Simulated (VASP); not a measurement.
A convergence study with VASP on Bi (space group R-3m): a few settings are varied, all else stays as given below, so the limit is that of these other settings.

```xyz
2
Lattice="4.1450 -2.2636 0.0000 4.1450 2.2636 0.0000 2.9088 0.0000 3.7207" Properties=species:S:1:pos:R:3 pbc="T T T"
Bi     2.6680     0.0000     0.8864
Bi     8.5783     0.0000     2.8501
```

These are PBEsol GGA, VASP's PBE PAW potentials (set 64) (plane waves; VASP 6.6.1) values and carry that method's errors. The last row used: 300 eV cut-off, 17×17×17 Γ-centred mesh, tetrahedra with Blöchl corrections, potentials Bi_d.

```csv
setting,E (eV/atom),pressure (GPa),largest force (eV/Å),irreducible k-points
4×4×4 mesh,(withheld),(withheld),(withheld),13
5×5×5 mesh,-4.3220,-1.25,0.177,19
6×6×6 mesh,-4.3091,-0.99,0.150,32
7×7×7 mesh,-4.3136,-1.12,0.049,44
9×9×9 mesh,(withheld),(withheld),(withheld),85
11×11×11 mesh,-4.3029,-1.02,0.030,146
13×13×13 mesh,-4.3016,-1.01,0.021,231
17×17×17 mesh,-4.3003,-0.99,0.018,489
```

Q: Complete the blanks.

A: 
- 9×9×9 mesh, E (eV/atom): -4.3057
- 9×9×9 mesh, pressure (GPa): -1.03
- 9×9×9 mesh, largest force (eV/Å): 0.042
- 4×4×4 mesh, E (eV/atom): -4.3234
- 4×4×4 mesh, pressure (GPa): -1.14
- 4×4×4 mesh, largest force (eV/Å): 0.283

Left out are rungs that failed or repeat a setting and relaxations that didn't move; long series are thinned to 24 rows.

The structure is a typed Bi crystal (space group no. 166). The cell was not relaxed at this level, forces remain on its atoms.
